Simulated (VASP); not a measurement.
Consider the following.

```
CELL_PARAMETERS angstrom
      1.23155    -2.13311     0.00000
      1.23155     2.13311     0.00000
      0.00000     0.00000     4.01574
ATOMIC_POSITIONS crystal
  Co 0.33333 0.66667 0.25000
  Co 0.66667 0.33333 0.75000
```
Starting moments (μB, in the order of the record's atoms Co Co): 1.7 1.7.

Method: r2SCAN meta-GGA, VASP's PBE PAW potentials (set 64) (plane waves; VASP). Run with 480 eV cut-off, 24×24×12 Γ-centred mesh, first-order Methfessel-Paxton smearing of 0.10 eV, potentials Co.

Each row applies one change to this cell, which was relaxed at other settings and keeps the small stress of the first row; at a fixed cut-off the stress holds a Pulay part, so it need not integrate to ΔE exactly. Stress is in GPa, positive when the cell is compressed.

| change | ΔE (meV/atom) | σxx | σyy | σzz | largest shear component, with its sign (GPa) | largest force (eV/Å) | moment (μB) |
|---|---|---|---|---|---|---|---|
| none | 0.0 | 2.12 | 2.12 | 0.81 | 0.00 | 0.000 | 3.48 |
| biaxial strain of +0.5 % in the xy plane | -0.5 | -0.62 | -0.62 | -0.47 | 0.00 | 0.000 | 3.50 |
| biaxial strain of -0.5 % in the xy plane | 2.4 | 4.94 | 4.94 | 2.10 | 0.00 | 0.000 | 3.46 |
| biaxial strain of +1.0 % in the xy plane | 0.8 | -3.30 | -3.30 | -1.72 | 0.00 | 0.000 | 3.51 |
| biaxial strain of -1.0 % in the xy plane | 6.6 | 7.88 | 7.88 | 3.38 | 0.00 | 0.000 | 3.43 |
| biaxial strain of +1.5 % in the xy plane | 3.8 | -5.85 | -5.85 | -2.89 | 0.00 | 0.000 | 3.53 |
| biaxial strain of -1.5 % in the xy plane | 12.7 | 11.11 | 11.11 | 4.74 | 0.00 | 0.000 | 3.40 |
| biaxial strain of +2.0 % in the xy plane | 8.5 | -8.27 | -8.27 | -4.02 | 0.00 | 0.000 | 3.54 |
| biaxial strain of -2.0 % in the xy plane | 21.0 | 14.73 | 14.73 | 6.27 | 0.00 | 0.000 | 3.39 |
| biaxial strain of +2.5 % in the xy plane | 14.8 | -10.55 | -10.55 | -5.11 | 0.00 | 0.000 | 3.55 |
| biaxial strain of -2.5 % in the xy plane | 31.8 | 18.69 | 18.69 | 7.92 | 0.00 | 0.000 | 3.39 |
| biaxial strain of +3.0 % in the xy plane | 22.6 | -12.69 | -12.69 | -6.18 | 0.00 | 0.000 | 3.55 |
| biaxial strain of -3.0 % in the xy plane | 45.1 | 22.89 | 22.89 | 9.65 | 0.00 | 0.000 | 3.39 |

Failed runs are left out, and for metals the shear rows, which the mesh's noise covers.

The compound is Co in the hcp structure. The spin order is the one that the start imposed; others were not tried in this run.
